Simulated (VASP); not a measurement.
**Te2Mo (space group P6_3/mmc): computed properties**

These are PBE GGA with D3 dispersion (Becke-Johnson damping), VASP's PBE PAW potentials (set 64) (plane waves; VASP 6.6.1) values and carry that method's errors.

- space group: P6_3/mmc (194)
- cell: a = b = 3.4926 Å, c = 13.6696 Å, α = β = 90.00°, γ = 120.00°
- volume per atom: 24.07 Å³/atom
- band gap (over mesh and band path): 0.59 eV
- smallest direct gap (over mesh and band path): 1.02 eV
- band-edge character without spin-orbit coupling: indirect, Γ to K-Γ at 0.44
- density: 8.08 g/cm³
- mean ε∞ (independent particles): 19.70

```yaml
crystal:
  lattice:
    - [3.49256, 0.00000, 0.00000]
    - [-1.74628, 3.02464, 0.00000]
    - [0.00000, 0.00000, 13.66963]
  atoms:
    - { symbol: Mo, position: [0.33333, 0.66667, 0.25000] }
    - { symbol: Mo, position: [0.66667, 0.33333, 0.75000] }
    - { symbol: Te, position: [0.33333, 0.66667, 0.61701] }
    - { symbol: Te, position: [0.66667, 0.33333, 0.11701] }
    - { symbol: Te, position: [0.33333, 0.66667, 0.88299] }
    - { symbol: Te, position: [0.66667, 0.33333, 0.38299] }
```

The path is coarsely sampled, so an indirect gap can come out somewhat too large. Unless said otherwise, spin-orbit coupling is left out, though it shifts the bands of the heavy elements here.

The structure comes from a measured Te2Mo entry (P6_3/mmc) of the Crystallography Open Database, whose conditions weren't checked. It was relaxed first. Symmetry was kept, so distortions that lower it aren't found.
